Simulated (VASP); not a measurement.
SnSe2 (1T layered) is relaxed at rising pressure, each step from the one before. Symmetry mostly holds the structure type, and other phases were not tried. The mesh follows the cell, and a change of mesh leaves a small step in the series.

Consider the following.

```xyz
3
Lattice="1.9037 -3.2974 0.0000 1.9037 3.2974 0.0000 0.0000 0.0000 5.8836" Properties=species:S:1:pos:R:3 pbc="T T T"
Sn     0.0000     0.0000     0.0000
Se     1.9037     1.0991     1.5775
Se     1.9037    -1.0991     4.3060
```

Method: LDA (Ceperley-Alder, Perdew-Zunger), VASP's LDA PAW potentials (set 64) (plane waves; VASP). Settings: 500 eV cut-off, Γ-centred meshes as listed, Gaussian smearing of 0.050 eV at 0 GPa and first-order Methfessel–Paxton smearing of 0.1 eV from 5 GPa up, potentials Sn_d Se.

```tsv
P (GPa)	V (Å³/atom)	H − H(0) (eV/atom)	space group	k-mesh
0	24.62	0.000	P-3m1	7×7×4
5	22.22	0.724	P-3m1	9×9×6
10	21.01	1.396	P-3m1	10×10×6
20	19.36	2.653	P-3m1	10×10×6
30	18.21	3.824	P-3m1	10×10×6
45	16.94	5.466	P-3m1	10×10×6
```

Pressures at which the relaxation failed are left out.

The compound is SnSe2 in the 1T layered structure.
